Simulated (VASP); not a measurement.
All values below come from LDA (Ceperley-Alder, Perdew-Zunger), VASP's LDA PAW potentials (set 64) (plane waves; VASP).

VASP input:

File POSCAR:
```
Sr
1.0
  0.0000000000   2.3555771978   2.3555771978
  2.3555771978   0.0000000000   2.3555771978
  2.3555771978   2.3555771978   0.0000000000
Sr
1
direct
  0.0000000000   0.0000000000   1.0000000000
```

**KPOINTS**
```
Automatic mesh
0
Gamma
13 13 13
0 0 0
```

### INCAR
```
! general
SYSTEM   =  Sr
PREC     =  Accurate
ENCUT    =  500
LREAL    =  .FALSE.
LASPH    =  .TRUE.

! electronic loop
EDIFF    =  1E-6
NELM     =  100
ALGO     =  Normal
LMAXMIX  =  4

! smearing
ISMEAR   =  1
SIGMA    =  0.1

! ions
IBRION   =  2
NSW      =  40
ISIF     =  3
EDIFFG   =  -0.02
PSTRESS  =  300

! output
LWAVE    =  .FALSE.
LCHARG   =  .FALSE.
```

POTCAR, in this order: Sr_sv (LDA.64 set). Program: vasp_std.

Energy and stress use the plane-wave basis of the starting cell.

Question: Predict the energy per atom (σ→0), volume per atom, band gap (on the k-mesh).

Answer: 
The energy per atom (σ→0) is -0.393 eV/atom, the band gap (on the k-mesh) is none (metal, semimetal or under 0.01 eV) and the volume per atom is 22.69 Å³/atom.

**OSZICAR**
```
...
DAV:   2    -0.487934930226E+00    0.73093E+00   -0.15612E+00  1992   0.111E+01    0.309E+00
DAV:   3    -0.348514565165E+00    0.13942E+00   -0.55994E-01  2100   0.506E+00    0.297E+00
DAV:   4    -0.376045069015E+00   -0.27531E-01   -0.47891E-02  2338   0.143E+00    0.173E+00
DAV:   5    -0.393651335583E+00   -0.17606E-01   -0.44960E-02  2209   0.148E+00    0.313E-01
DAV:   6    -0.393572262413E+00    0.79073E-04   -0.24281E-04  1698   0.198E-01    0.343E-02
DAV:   7    -0.393573111397E+00   -0.84898E-06   -0.41220E-05  2182   0.454E-02    0.256E-02
DAV:   8    -0.393572304110E+00    0.80729E-06   -0.26154E-06  1660   0.764E-03
   3 F= 0.38548269E+01 E0= 0.38549089E+01  d E =-.112304E+00
```

The compound is Sr in the fcc structure. This run relaxes it under an external pressure of 30 GPa, where fcc is hypothetical: real Sr leaves this structure at much lower pressure. F and E0 in the last line of OSZICAR include the pressure–volume term; the energy per atom doesn't. Symmetry was kept, so distortions that lower it aren't found.
